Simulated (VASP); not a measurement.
# Tb3YPb (Cmmm) in VASP: single point with PBE

Aim: the single point of Tb3YPb with PBE.

Program: VASP 6.6.1. These are calculated values, not measurements. Logs are shortened: lines on timing, memory, paths and dates and some standing lists are left out, and cuts for length are marked.

## 1. The cell of the first run

Symmetry: Cmmm, No. 65, orthorhombic system. Conventional cell: a = 6.176 Å, b = 9.246 Å, c = 6.180 Å, α = 90.00°, β = 90.00°, γ = 90.00°. Within 4.0 Å of Tb (site symmetry m2m) lie 3 Pb at 3.06 to 3.46 Å and 3 Tb at 3.13 to 3.43 Å and 2 Y at 3.46 Å. Within 4.1 Å of Tb (site symmetry mmm) lie 2 Y at 3.09 Å and 2 Pb at 3.09 Å. Within 4.1 Å of Y (site symmetry mmm) lie 6 Tb at 3.09 to 3.46 Å. Pb (site symmetry mmm) has 8 Tb at 3.06 to 3.46 Å within 4.0 Å.

The cell was generated, and may not be a known phase.

## 2. Single point, PBE

File INCAR:

```
SYSTEM = Tb3YPb
  ALGO = Normal
  EDIFF = 1E-6
  ENCUT = 500
  GGA = PE
  GGA_COMPAT = .False.
  ISIF = 2
  ISMEAR = 0
  LASPH = .True.
  LCHARG = .False.
  LMAXMIX = 6
  LREAL = .False.
  LWAVE = .False.
  NBANDS = 34
  NELM = 200
  PREC = Accurate
  SIGMA = 0.2
```

File KPOINTS:

```
k-points
0
Gamma
  3 3 3
  0 0 0
```

File POSCAR:

```
Tb3YPb
1.0
    3.0880604750     -4.6232102081      0.0000000000
    3.0880604750      4.6232102081      0.0000000000
    0.0000000000      0.0000000000      6.1800709231
Tb Y Pb
3 1 1
Direct
    0.6693570047      0.3306429953      0.0000000000
    0.3306429953      0.6693570047      0.0000000000
    0.0000000000      0.0000000000      0.5000000000
    0.5000000000      0.5000000000      0.5000000000
    0.0000000000      0.0000000000      0.0000000000
```

Potentials or basis: VASP PAW PBE potentials, release 64 (Tb_3, Y_sv, Pb_d), 4f in core.

On the command line:

```
$ cat potpaw_PBE.64/Tb_3/POTCAR potpaw_PBE.64/Y_sv/POTCAR potpaw_PBE.64/Pb_d/POTCAR > POTCAR
$ mpirun -np 1 vasp_std > vasp.out
```

OUTCAR:

```text
SYSTEM = Tb3YPb
   EDIFF = 1E-6
   ENCUT = 500
   GGA = PE
   ISIF = 2
   ISMEAR = 0
   LASPH = .True.
   LREAL = .False.
   NELM = 200
   PREC = Accurate

 ion  position               nearest neighbor table
   1  0.669  0.331  0.000-   5 3.06   2 3.13   2 3.43   2 3.43   5 3.46   5 3.46   4 3.46   4 3.46

   2  0.331  0.669  0.000-   5 3.06   1 3.13   1 3.43   1 3.43   5 3.46   5 3.46   4 3.46   4 3.46

   3  0.000  0.000  0.500-   4 3.09   4 3.09   5 3.09   5 3.09
   4  0.500  0.500  0.500-   3 3.09   3 3.09   1 3.46   1 3.46   2 3.46   2 3.46
   5  0.000  0.000  0.000-   1 3.06   2 3.06   3 3.09   3 3.09   1 3.46   2 3.46   1 3.46   2 3.46

  LATTYP: Found a base centered orthorhombic cell.
 ALAT       =     6.1761209500
 B/A-ratio  =     1.4971242453
 C/A-ratio  =     1.0006395557

  Lattice vectors:

 A1 = (   3.0880604750,  -4.6232102081,   0.0000000000)
 A2 = (   3.0880604750,   4.6232102081,   0.0000000000)
 A3 = (   0.0000000000,   0.0000000000,   6.1800709231)

Analysis of symmetry for initial positions (statically):
=====================================================================
 Subroutine PRICEL returns:
 Original cell was already a primitive cell.

 Routine SETGRP: Setting up the symmetry group for a
 base centered orthorhombic supercell.

 Subroutine GETGRP returns: Found  8 space group operations
 (whereof  8 operations were pure point group operations)
 out of a pool of  8 trial point group operations.

The static configuration has the point symmetry D_2h.

Analysis of symmetry for dynamics (positions and initial velocities):
=====================================================================
 Subroutine PRICEL returns:
 Original cell was already a primitive cell.

 Routine SETGRP: Setting up the symmetry group for a
 base centered orthorhombic supercell.

 Subroutine GETGRP returns: Found  8 space group operations
 (whereof  8 operations were pure point group operations)
 out of a pool of  8 trial point group operations.

The dynamic configuration has the point symmetry D_2h.

 Subroutine INISYM returns: Found  8 space group operations
 (whereof  8 operations are pure point group operations),
 and found     1 'primitive' translations

----------------------------------------------------------------------------------------

                                     Primitive cell

  volume of cell :     176.4627

  direct lattice vectors                    reciprocal lattice vectors
     3.088060475 -4.623210208  0.000000000     0.161913928 -0.108149960  0.000000000
     3.088060475  4.623210208  0.000000000     0.161913928  0.108149960  0.000000000
     0.000000000  0.000000000  6.180070923     0.000000000  0.000000000  0.161810441

  length of vectors
     5.559693348  5.559693348  6.180070923     0.194711412  0.194711412  0.161810441

  position of ions in fractional coordinates (direct lattice)
     0.669357005  0.330642995  0.000000000
     0.330642995  0.669357005  0.000000000
     0.000000000  0.000000000  0.500000000
     0.500000000  0.500000000  0.500000000
     0.000000000  0.000000000  0.000000000

  ion indices of the primitive-cell ions
   primitive index   ion index
                 1           1
                 2           2
                 3           3
                 4           4
                 5           5

----------------------------------------------------------------------------------------

 KPOINTS: k-points

Automatic generation of k-mesh.
 Grid dimensions read from file:
 generate k-points for:    3    3    3

 Generating k-lattice:

  Cartesian coordinates                     Fractional coordinates (reciprocal lattice)
     0.053971309 -0.036049987  0.000000000     0.333333333  0.000000000  0.000000000
     0.053971309  0.036049987  0.000000000     0.000000000  0.333333333  0.000000000
     0.000000000  0.000000000  0.053936814     0.000000000  0.000000000  0.333333333

  Length of vectors
     0.064903804  0.064903804  0.053936814

  Shift w.r.t. Gamma in fractional coordinates (k-lattice)
     0.000000000  0.000000000  0.000000000

 Subroutine IBZKPT returns following result:
 ===========================================

 Found      8 irreducible k-points:

 Following reciprocal coordinates:
            Coordinates               Weight
  0.000000  0.000000  0.000000      1.000000
  0.333333  0.000000  0.000000      4.000000
  0.333333  0.333333  0.000000      2.000000
 -0.333333  0.333333  0.000000      2.000000
  0.000000  0.000000  0.333333      2.000000
  0.333333  0.000000  0.333333      8.000000
  0.333333  0.333333  0.333333      4.000000
 -0.333333  0.333333  0.333333      4.000000
   k-points           NKPTS =      8   k-points in BZ     NKDIM =      8   number of bands    NBANDS=     34
   number of dos      NEDOS =    301   number of ions     NIONS =      5
   total plane-waves  NPLWV =  84672
   dimension x,y,z NGX =    42 NGY =   42 NGZ =   48
   dimension x,y,z NGXF=    84 NGYF=   84 NGZF=   96
   ions per type =               3   1   1
   NGX,Y,Z   is equivalent  to a cutoff of  12.56, 12.56, 12.91 a.u.
   NGXF,Y,Z  is equivalent  to a cutoff of  25.12, 25.12, 25.82 a.u.
 SYSTEM =  Tb3YPb
   PREC   = accura    normal or accurate (medium, high low for compatibility)
   ISTART =      0    job   : 0-new  1-cont  2-samecut
   ICHARG =      2    charge: 1-file 2-atom 10-const
   ISPIN  =      1    spin polarized calculation?
   LNONCOLLINEAR =      F non collinear calculations
   LSORBIT =      F    spin-orbit coupling
   LASPH  =      T    aspherical Exc in radial PAW
   ENCUT  =  500.0 eV  36.75 Ry    6.06 a.u.  10.14 10.14 11.27*2*pi/ulx,y,z
   NELM   =    200;   NELMIN=  2; NELMDL= -5     # of ELM steps
   EDIFF  = 0.1E-05   stopping-criterion for ELM
   LREAL  =      F    real-space projection
   EDIFFG = 0.1E-04   stopping-criterion for IOM
   NSW    =      0    number of steps for IOM
   IBRION =     -1    ionic relax: 0-MD 1-quasi-New 2-CG
   NFREE  =      0    steps in history (QN), initial steepest desc. (CG)
   ISIF   =      2    stress and relaxation
   ISYM   =      2    0-nonsym 1-usesym 2-fastsym
   POTIM  = 0.5000    time-step for ionic-motion
   TEBEG  =    0.0;   TEEND  =   0.0 temperature during run
   PSTRESS=    0.0 pullay stress
   NELECT =      52.0000    total number of electrons
   NUPDOWN=      -1.0000    fix difference up-down
   EMIN   =  10.00;   EMAX   =-10.00  energy-range for DOS
   EFERMI =   0.00;   METHOD = LEGACY
   ISMEAR =     0;   SIGMA  =   0.20  broadening in eV -4-tet -1-fermi 0-gaus
   EFERMI_NEDOS =   21; number of points for ismear=-14 and -15
   IALGO  =     38    algorithm
   IMIX   =      4    mixing-type and parameters
     AMIX     =   0.40;   BMIX     =  1.00
     AMIX_MAG =   1.60;   BMIX_MAG =  1.00
  volume/ion in A,a.u.               =      35.29       238.17
  Fermi-wavevector in a.u.,A,eV,Ry     =   1.089411  2.058688 16.147608  1.186816
  Thomas-Fermi vector in A             =   2.225613
   LORBIT       =      0    0 simple, 1 ext, 2 COOP (PROOUT), +10 PAW based schemes
   GGA     = PE    functional components
   LHFCALC =     F    Hartree Fock is set to
   AEXX    =    0.0000 exact exchange contribution
   IVDW    =     0    specifies the selected vdW correction
   LEPSILON=     F    determine dielectric tensor
   LRPA    =     F    only Hartree local field effects (RPA)
 non-spin polarized calculation
 Gauss-broadening in eV      SIGMA  =   0.20
  energy-cutoff  :      500.00
  volume of cell :      176.46
 maximum number of plane-waves:      4495
 NGX is ok and might be reduce to    42
   NGX = 21   NGY = 21   NGZ = 23

 number of electron      51.9999999 magnetization

 Free energy of the ion-electron system (eV)
  ---------------------------------------------------
  ext. energy  EPLUGINS =         0.00000000
  ---------------------------------------------------
  free energy    TOTEN  =       -21.82612795 eV

  energy without entropy =      -21.66033492  energy(sigma->0) =      -21.74323143

 E-fermi :   3.3171     XC(G=0):  -9.2799

 val. band max:        3.3060589395   @ k =   0.3333   0.3333   0.0000
 cond. band min:       3.3336704839   @ k =   0.3333   0.0000   0.0000
 fundamental gap:      0.0276115443
 Fermi energy:         3.3170975645

 k-point     1 :       0.0000    0.0000    0.0000
  band No.  band energies     occupation
      1     -39.6526      2.00000
      2     -20.3659      2.00000
      3     -20.0925      2.00000
      4     -19.9952      2.00000
      5     -19.9438      2.00000
      6     -19.8692      2.00000
[... 26 lines left out ...]
     33       5.0356      0.00000
     34       5.1366      0.00000

 k-point     2 :       0.3333    0.0000    0.0000
  band No.  band energies     occupation
      1     -39.6532      2.00000
      2     -20.1064      2.00000
      3     -20.0917      2.00000
      4     -19.9302      2.00000
      5     -19.9087      2.00000
      6     -19.8545      2.00000
[... 26 lines left out ...]
     33       5.3477      0.00000
     34       5.7117      0.00000

 k-point     3 :       0.3333    0.3333    0.0000
  band No.  band energies     occupation
      1     -39.6532      2.00000
      2     -20.1290      2.00000
      3     -20.0991      2.00000
      4     -19.8930      2.00000
      5     -19.8853      2.00000
      6     -19.8627      2.00000
[... 26 lines left out ...]
     33       5.0182      0.00000
     34       5.5061      0.00000

 k-point     4 :      -0.3333    0.3333    0.0000
  band No.  band energies     occupation
      1     -39.6525      2.00000
      2     -20.3696      2.00000
      3     -20.0501      2.00000
      4     -20.0440      2.00000
      5     -19.9098      2.00000
      6     -19.8771      2.00000
[... 26 lines left out ...]
     33       5.1687      0.00000
     34       5.6865      0.00000

 k-point     5 :       0.0000    0.0000    0.3333
  band No.  band energies     occupation
      1     -39.6526      2.00000
      2     -20.3654      2.00000
      3     -20.1209      2.00000
      4     -19.9951      2.00000
      5     -19.8710      2.00000
      6     -19.8644      2.00000
[... 26 lines left out ...]
     33       5.0631      0.00000
     34       5.1652      0.00000

 k-point     6 :       0.3333    0.0000    0.3333
  band No.  band energies     occupation
      1     -39.6533      2.00000
      2     -20.1209      2.00000
      3     -20.1012      2.00000
      4     -19.9333      2.00000
      5     -19.8591      2.00000
      6     -19.8391      2.00000
[... 26 lines left out ...]
     33       5.2499      0.00000
     34       5.5298      0.00000

 k-point     7 :       0.3333    0.3333    0.3333
  band No.  band energies     occupation
      1     -39.6532      2.00000
      2     -20.1464      2.00000
      3     -20.1025      2.00000
      4     -19.9103      2.00000
      5     -19.8741      2.00000
      6     -19.8252      2.00000
[... 26 lines left out ...]
     33       5.0584      0.00000
     34       5.5101      0.00000

 k-point     8 :      -0.3333    0.3333    0.3333
  band No.  band energies     occupation
      1     -39.6526      2.00000
      2     -20.3677      2.00000
      3     -20.0861      2.00000
      4     -20.0462      2.00000
      5     -19.8938      2.00000
      6     -19.8430      2.00000
[... 26 lines left out ...]
     33       5.0789      0.00000
     34       5.1455      0.00000

------------------------ aborting loop because EDIFF is reached ----------------------------------------

  FORCE on cell =-STRESS in cart. coord.  units (eV):
  Direction    XX          YY          ZZ          XY          YZ          ZX
  --------------------------------------------------------------------------------------
  -------------------------------------------------------------------------------------
  Total        0.1814895      0.4336671     -0.1257249      0.0000000      0.0000000      0.0000000
  in kB        1.6478177      3.9374422     -1.1415077      0.0000000      0.0000000      0.0000000
  external PRESSURE =       1.4812507 kB  Pullay stress =       0.0000000 kB

 VOLUME and BASIS-vectors are now :
 -----------------------------------------------------------------------------
  energy-cutoff  :      500.00
  volume of cell :      176.46
      direct lattice vectors                 reciprocal lattice vectors
     3.088060475 -4.623210208  0.000000000     0.161913928 -0.108149960  0.000000000
     3.088060475  4.623210208  0.000000000     0.161913928  0.108149960  0.000000000
     0.000000000  0.000000000  6.180070923     0.000000000  0.000000000  0.161810441

 POSITION                                       TOTAL-FORCE (eV/Angst)
 -----------------------------------------------------------------------------------
      3.08806     -1.56595      0.00000         0.000000      0.000732      0.000000
      3.08806      1.56595      0.00000         0.000000     -0.000732     -0.000000
      0.00000      0.00000      3.09004         0.000000      0.000000     -0.000000
      3.08806      0.00000      3.09004        -0.000000      0.000000     -0.000000
      0.00000      0.00000      0.00000         0.000000      0.000000     -0.000000
 -----------------------------------------------------------------------------------
    total drift:                               -0.000000     -0.000000      0.000000

  FREE ENERGIE OF THE ION-ELECTRON SYSTEM (eV)
  ---------------------------------------------------
  free  energy   TOTEN  =       -21.8261279480 eV

  energy  without entropy=      -21.6603349157  energy(sigma->0) =      -21.74323143
```

Wall time 75 s (1 thread of Intel Xeon Platinum 8488C (Sapphire Rapids), shared host); peak memory 0.3 GiB.

What came out:

| Property | Result |
| --- | --- |
| Free energy | -21.8261 eV |
| Pressure | 0.1 GPa |
| Band gap on the k mesh | zero (bands 26 and 27 overlap by 0.28 eV) |

Stress tensor (GPa, compression positive):
```
 0.16  0.00  0.00
 0.00  0.39  0.00
 0.00  0.00 -0.11
```

Caveat: the k points lie up to 0.41 Å⁻¹ apart; spin-orbit coupling is left out, which moves the levels of the heavy elements; the 4f electrons are frozen in the core, so they carry no moment and show no levels.

The gap in the log of VASP goes by the Fermi energy; the results here count the filled bands.